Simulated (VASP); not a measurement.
Computed with PBE GGA, VASP's PBE PAW potentials (set 64) (plane waves; VASP 6.6.1).

VASP input:

### KPOINTS
```
Automatic mesh
0
Gamma
5 5 5
0 0 0
```

**POSCAR**
```
CsI
4.665210
  1.0000000000   0.0000000000   0.0000000000
  0.0000000000   1.0000000000   0.0000000000
  0.0000000000   0.0000000000   1.0000000000
Cs I
1 1
Cart
 -0.0027700000   0.0029050000   0.0023880000
  0.5027700000   0.4970950000   0.4976120000
```

### INCAR
```
# general
SYSTEM   =  CsI
PREC     =  Accurate
ENCUT    =  300   # plane-wave cut-off (eV)
LREAL    =  .False.   # projection in real space or not
LASPH    =  .True.   # aspherical one-centre terms

# electronic loop
EDIFF    =  1E-6   # SCF stop (eV)
NELM     =  100   # most electronic steps
ALGO     =  Normal   # blocked Davidson
LMAXMIX  =  4   # l cut-off of mixed one-centre charges

# smearing
ISMEAR   =  0   # Gaussian
SIGMA    =  0.01   # width (eV)

# functional
GGA      =  PE

# ions
ISIF     =  2   # forces and stress, cell fixed

# output
LWAVE    =  .False.
LCHARG   =  .False.
```

POTCAR, in this order: Cs_sv I (PBE.64 set). Program: vasp_std.

Output

### OSZICAR
```
       N       E                     dE             d eps       ncg     rms          rms(c)
DAV:   1     0.746334054485E+02    0.74633E+02   -0.45239E+03  1512   0.715E+02
DAV:   2    -0.573573463996E-01   -0.74691E+02   -0.71159E+02  2272   0.142E+02
DAV:   3    -0.552734966529E+01   -0.54700E+01   -0.54591E+01  1916   0.442E+01
DAV:   4    -0.559556396554E+01   -0.68214E-01   -0.68201E-01  1812   0.636E+00
DAV:   5    -0.559638234436E+01   -0.81838E-03   -0.81835E-03  1940   0.670E-01    0.155E+00
DAV:   6    -0.546609596660E+01    0.13029E+00   -0.17564E-01  1676   0.192E+00    0.119E+00
DAV:   7    -0.543840860571E+01    0.27687E-01   -0.14724E-01  1740   0.182E+00    0.612E-01
DAV:   8    -0.544214138981E+01   -0.37328E-02   -0.10605E-02  1732   0.652E-01    0.720E-02
DAV:   9    -0.544256292311E+01   -0.42153E-03   -0.11698E-03  1808   0.210E-01    0.787E-02
DAV:  10    -0.544264901214E+01   -0.86089E-04   -0.11618E-04  1776   0.778E-02    0.133E-02
DAV:  11    -0.544264680956E+01    0.22026E-05   -0.29308E-05  1900   0.266E-02    0.546E-03
DAV:  12    -0.544264758099E+01   -0.77143E-06   -0.35216E-06  1716   0.128E-02
   1 F= -.54426476E+01 E0= -.54426476E+01  d E =-.125571E-14
```

**OUTCAR**
```
------------------------ aborting loop because EDIFF is reached ----------------------------------------
  FORCE on cell =-STRESS in cart. coord.  units (eV):
  Direction    XX          YY          ZZ          XY          YZ          ZX
  --------------------------------------------------------------------------------------
  Total        0.0091742      0.0091612      0.0092185     -0.0023408      0.0020183     -0.0019249
  in kB        0.1447655      0.1445604      0.1454645     -0.0369369      0.0318480     -0.0303739
  external PRESSURE =       0.1449301 kB  Pullay stress =       0.0000000 kB
  volume of cell :      101.53
      direct lattice vectors                 reciprocal lattice vectors
     4.665210000  0.000000000  0.000000000     0.214352623  0.000000000  0.000000000
     0.000000000  4.665210000  0.000000000     0.000000000  0.214352623  0.000000000
     0.000000000  0.000000000  4.665210000     0.000000000  0.000000000  0.214352623
 POSITION                                       TOTAL-FORCE (eV/Angst)
 -----------------------------------------------------------------------------------
      4.65229      0.01355      0.01114         0.013626     -0.014288     -0.011756
      2.34553      2.31905      2.32146        -0.013626      0.014288      0.011756
 -----------------------------------------------------------------------------------
    total drift:                                0.000105     -0.000105     -0.000104
  FREE ENERGIE OF THE ION-ELECTRON SYSTEM (eV)
  ---------------------------------------------------
  free  energy   TOTEN  =        -5.4426475810 eV

  energy  without entropy=       -5.4426475810  energy(sigma->0) =       -5.44264758
```
(Selected blocks of OUTCAR.)

At this cut-off the stress carries a Pulay error, which pulls relaxed volumes low.

The structure comes from a computed database's CsI entry; how it stands against other phases isn't given here. The cell was not relaxed at this level, atoms are displaced from their ideal sites.
